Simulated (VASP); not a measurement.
```
CELL_PARAMETERS angstrom
      5.74560     0.00000     0.00000
      0.00000     5.74560     0.00000
      0.00000     0.00000     5.74560
ATOMIC_POSITIONS crystal
  Zn 0.00000 0.00000 0.00000
  Zn 0.50000 0.50000 0.00000
  Zn 0.50000 0.00000 0.50000
  Se 0.26142 0.23858 0.23858
  Se 0.73858 0.76142 0.23858
  Se 0.73858 0.23858 0.76142
  Se 0.26142 0.76142 0.76142
  Cd 0.00000 0.50000 0.50000
```

All values below come from PBEsol GGA, VASP's PBE PAW potentials (set 64) (plane waves; VASP 6.6.1). Numerical set-up: 400 eV cut-off, 5×5×5 Γ-centred mesh, tetrahedra with Blöchl corrections, potentials Zn Se Cd.

**Question.** Tabulate the total density of states (states/eV per cell) against energy (eV; zero at the valence-band maximum or, without a gap, the Fermi level).

**Answer.** 
```
E (eV) | DOS (states/eV)
    -9.99 |  0.00
    -9.44 |  0.00
    -8.78 |  0.00
    -8.23 |  0.00
    -7.57 |  0.00
    -7.03 |  0.00
    -6.37 | ############################## 65.3
    -5.82 |  0.00
    -5.16 |  0.00
    -4.61 | ### 6.52
    -3.95 | # 3.25
    -3.41 | # 1.34
    -2.75 | ## 4.99
    -2.20 | ### 5.70
    -1.65 | #### 7.77
    -0.99 | ## 5.11
    -0.44 | # 2.57
     0.22 |  0.00
     0.76 |  0.00
     1.42 |  0.02
     1.97 |  0.10
     2.63 |  1.03
     3.18 | ## 3.68
     3.84 | #### 7.86
     4.38 | # 2.03
```
The rows are single points of the curve, not averages over intervals. Narrow peaks, such as those of the Zn 3d and Cd 4d bands, can fall between rows or be caught off their maximum, so a zero on neighbouring rows doesn't rule out states between them.

Within 2 eV below the valence-band maximum the largest weight inside VASP's projection spheres is Se p.

The structure was generated: CdZn3Se4 was put into an ordered model structure (P-43m), which need not be its known phase. It was relaxed first.
